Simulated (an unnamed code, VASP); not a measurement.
**BaMg2Tl2 in VASP and in the unnamed code**

```xyz
5
Lattice="2.7601 4.7815 -0.0001 -0.9654 3.7454 -0.5068 0.8569 -0.4950 9.7742" Properties=species:S:1:pos:R:3 pbc="T T T"
Tl    0.9991    2.6157    2.3924
Tl    1.6567    5.4235    6.8844
Mg    0.5078    2.8993    5.4439
Mg    2.1480    5.1399    3.8329
Ba    0.0021    0.0037    0.0048
```

The cell was built by a generator and needn't be a form met in nature.

Alike in both runs: functional r2SCAN; k mesh 4 × 4 × 3; occupations fermi-dirac, width 0.0816 eV; no spin polarisation.

The unnamed code relaxed the structure, and its values are those at the end. VASP's run is a single point on that final structure, the one shown.

|  | VASP | unnamed code |
| --- | --- | --- |
| version | VASP 6.6.1 | unnamed code |
| potentials or method | VASP PAW PBE potentials, release 64 (Tl_d, Mg, Ba_sv) | PAW plane waves |
| plane-wave cutoff (eV) | 520 | 500 |
| valence electrons in the cell | 40 | 56 |

```tsv
	VASP	unnamed code	unnamed code less VASP
gap on the k mesh at the Fermi level (eV)	none	none	-
pressure (GPa)	0.0	0.0	-0.04
rms of the force components (eV/Å)	0.017	0.001	-0.0164
```

A gap of «none» marks a metal or a gap that the smearing closes. The functional is the same, so the differences come from potentials, cutoffs and numerics. The two sets of potentials don't hold the same shells in valence. The unnamed code warned: «displaced_walk_ended_near_start_symmetry».

Caveats: the k mesh is coarse (spacing up to 0.59 Å⁻¹), so the values aren't converged; the PAW data sets were made with another functional, which shifts forces and pressure a little (VASP). Spin-orbit coupling is left out, which matters for the levels of Ba, Tl.

How long it took:

|  | VASP | unnamed code |
| --- | --- | --- |
| wall time | not given | 9.0 min |
| run on | 1 core | 1 thread |
| processor | Intel Xeon Platinum 8259CL (Skylake/Cascade Lake) | Intel Xeon Platinum 8559C (Emerald Rapids) |
| launch command | `mpirun -np 1 vasp_std > vasp.out` | `dft run input.yaml --threads 1 --pin off --max-ram 2560MiB --backend cpu --events-out ev --progress --plain --runs-dir out` |

Each run was timed once on a shared host, so it is rough. The unnamed code's time covers its whole relaxation, of 29 steps. The unnamed code was a development build. These times show the scale of the cost.
